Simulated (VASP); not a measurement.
OSZICAR of a VASP run on FeO (rock salt, AFM-II order):

OSZICAR:
```
       N       E                     dE             d eps       ncg     rms          rms(c)
DAV:   1     0.253952493895E+03    0.25395E+03   -0.14045E+04 21064   0.199E+03
DAV:   2     0.109186820218E+01   -0.25286E+03   -0.24467E+03 20826   0.416E+02
DAV:   3    -0.360693911037E+02   -0.37161E+02   -0.35299E+02 30076   0.168E+02
DAV:   4    -0.379789140145E+02   -0.19095E+01   -0.18634E+01 28248   0.383E+01
DAV:   5    -0.380224892300E+02   -0.43575E-01   -0.43512E-01 28742   0.517E+00    0.250E+01
DAV:   6    -0.347009674877E+02    0.33215E+01   -0.55667E+01 31620   0.114E+02    0.251E+01
DAV:   7    -0.332956580026E+02    0.14053E+01   -0.10969E+01 31842   0.743E+01    0.134E+01
DAV:   8    -0.333430368517E+02   -0.47379E-01   -0.12413E+00 23326   0.101E+01    0.760E+00
DAV:   9    -0.332820717048E+02    0.60965E-01   -0.37270E-01 36224   0.134E+01    0.174E+00
DAV:  10    -0.332785305754E+02    0.35411E-02   -0.86242E-02 30156   0.749E+00    0.410E-01
DAV:  11    -0.332783164308E+02    0.21414E-03   -0.20412E-02 31964   0.185E+00    0.120E-01
DAV:  12    -0.332783094534E+02    0.69774E-05   -0.92761E-04 31886   0.429E-01    0.958E-02
DAV:  13    -0.332782997622E+02    0.96912E-05   -0.10330E-04 25818   0.269E-01    0.344E-02
DAV:  14    -0.332783005968E+02   -0.83466E-06   -0.41645E-05 33646   0.950E-02    0.808E-03
DAV:  15    -0.332782986796E+02    0.19172E-05   -0.21006E-06 21290   0.163E-02    0.690E-03
DAV:  16    -0.332782966976E+02    0.19820E-05   -0.21669E-06 29552   0.179E-02    0.175E-03
DAV:  17    -0.332782967113E+02   -0.13633E-07   -0.43339E-08 10606   0.289E-03
   1 F= -.33278297E+02 E0= -.33278297E+02  d E =0.000000E+00  mag=     0.0000
```

Which electronic solver shows in the log?

It is blocked Davidson (ALGO = Normal, or the opening steps of other solvers). The INCAR had ALGO = Normal.

How was spin treated?

Collinear spin (ISPIN = 2): the summary line carries one mag value, 0.00 μB in the cell.

Can the final energy be trusted as converged?

The calculation finished and met its thresholds. It stopped with EDIFF = 1E-7, NELM = 100 (LDA (Ceperley-Alder, Perdew-Zunger), plane waves, VASP's LDA PAW potentials (set 64)).

The compound is FeO in the rock salt, AFM-II order structure. It was relaxed first, which changed the volume by -13 % from the starting cubic geometry and stretched the cell strongly along the threefold axis, so the structure run here is a rhombohedrally distorted rock salt (R-3m).
